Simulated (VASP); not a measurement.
Computed with optB88-vdW, VASP's PBE PAW potentials (set 64) (plane waves; VASP 6.6.1).

A VASP calculation is set up with these files.

### INCAR
```
AGGAC = 0.0
ALGO = Normal
EDIFF = 1E-6
EDIFFG = -0.02
ENCUT = 520
GGA = BO
IBRION = 2
ISIF = 3
ISMEAR = 0
LASPH = .TRUE.
LCHARG = .FALSE.
LMAXMIX = 4
LREAL = .FALSE.
LUSE_VDW = .TRUE.
LWAVE = .FALSE.
NELM = 100
NSW = 60
PARAM1 = 0.1833333333
PARAM2 = 0.22
PREC = Accurate
SIGMA = 0.05
SYSTEM = ZnF2
```

### POSCAR
```
ZnF2
1.0
  4.7467002691   0.0000000000   0.0000000000
  0.0000000000   4.7467002691   0.0000000000
  0.0000000000   0.0000000000   3.1703470349
Zn F
2 4
Cart
  0.0000000000   0.0000000000   0.0000000000
  2.3733501345   2.3733501345   1.5851735174
  1.4379470848   1.4379470848   0.0000000000
  3.8112972193   0.9354030498   1.5851735174
  0.9354030498   3.8112972193   1.5851735174
  3.3087531843   3.3087531843   0.0000000000
```

File KPOINTS:
```
Automatic mesh
0
Gamma
4 4 6
0 0 0
```

POTCAR, in this order: Zn F (PBE.64 set). Program: vasp_std.

Output of the run:

### OSZICAR
```
       N       E                     dE             d eps       ncg     rms          rms(c)
DAV:   1     0.621390349479E+03    0.62139E+03   -0.27574E+04  1496   0.227E+03
DAV:   2     0.548874560118E+02   -0.56650E+03   -0.54599E+03  1659   0.539E+02
DAV:   3    -0.114104795722E+02   -0.66298E+02   -0.65925E+02  1740   0.196E+02
DAV:   4    -0.128071648915E+02   -0.13967E+01   -0.13956E+01  1663   0.306E+01
DAV:   5    -0.128206246559E+02   -0.13460E-01   -0.13459E-01  1740   0.288E+00    0.146E+01
DAV:   6    -0.961562965463E+01    0.32050E+01   -0.99551E+00  2339   0.493E+01    0.849E+00
DAV:   7    -0.975715540312E+01   -0.14153E+00   -0.24719E+00  1488   0.114E+01    0.537E+00
DAV:   8    -0.978737999644E+01   -0.30225E-01   -0.80855E-01  2367   0.185E+01    0.205E+00
DAV:   9    -0.971263642480E+01    0.74744E-01   -0.27487E-01  2519   0.157E+01    0.240E-01
DAV:  10    -0.971801282737E+01   -0.53764E-02   -0.62218E-02  2093   0.263E+00    0.249E-01
DAV:  11    -0.971732118394E+01    0.69164E-03   -0.52453E-03  2233   0.149E+00    0.650E-02
DAV:  12    -0.971745017396E+01   -0.12899E-03   -0.12167E-03  1544   0.266E-01    0.302E-02
DAV:  13    -0.971743413973E+01    0.16034E-04   -0.68098E-05  1776   0.195E-01    0.685E-03
DAV:  14    -0.971743430572E+01   -0.16599E-06   -0.91361E-06  1742   0.963E-02
   1 F= -.97174343E+01 E0= -.97174343E+01  d E =-.971743E+01
```

### OUTCAR
```
------------------------ aborting loop because EDIFF is reached ----------------------------------------
  FORCE on cell =-STRESS in cart. coord.  units (eV):
  Direction    XX          YY          ZZ          XY          YZ          ZX
  --------------------------------------------------------------------------------------
  Total       -0.0331617     -0.0331617      0.0616333      0.0000000      0.0000000      0.0000000
  in kB       -0.7438012     -0.7438012      1.3824057      0.0000000      0.0000000      0.0000000
  external PRESSURE =      -0.0350656 kB  Pullay stress =       0.0000000 kB
  volume of cell :       71.43
      direct lattice vectors                 reciprocal lattice vectors
     4.746700269  0.000000000  0.000000000     0.210672666  0.000000000  0.000000000
     0.000000000  4.746700269  0.000000000     0.000000000  0.210672666  0.000000000
     0.000000000  0.000000000  3.170347035     0.000000000  0.000000000  0.315422882
 POSITION                                       TOTAL-FORCE (eV/Angst)
 -----------------------------------------------------------------------------------
      0.00000      0.00000      0.00000        -0.000000      0.000000     -0.000000
      2.37335      2.37335      1.58517        -0.000000      0.000000     -0.000000
      1.43795      1.43795      0.00000         0.006048      0.006048      0.000000
      3.81130      0.93540      1.58517         0.006048     -0.006048     -0.000000
      0.93540      3.81130      1.58517        -0.006048      0.006048      0.000000
      3.30875      3.30875      0.00000        -0.006048     -0.006048     -0.000000
 -----------------------------------------------------------------------------------
    total drift:                               -0.000000      0.000000      0.000000
  FREE ENERGIE OF THE ION-ELECTRON SYSTEM (eV)
  ---------------------------------------------------
  free  energy   TOTEN  =        -9.7174343057 eV

  energy  without entropy=       -9.7174343057  energy(sigma->0) =       -9.71743431

 reached required accuracy - stopping structural energy minimisation
```
(Selected blocks of OUTCAR.)

The compound is ZnF2 in the rutile structure. It was relaxed first. The start is the result of an earlier pass.
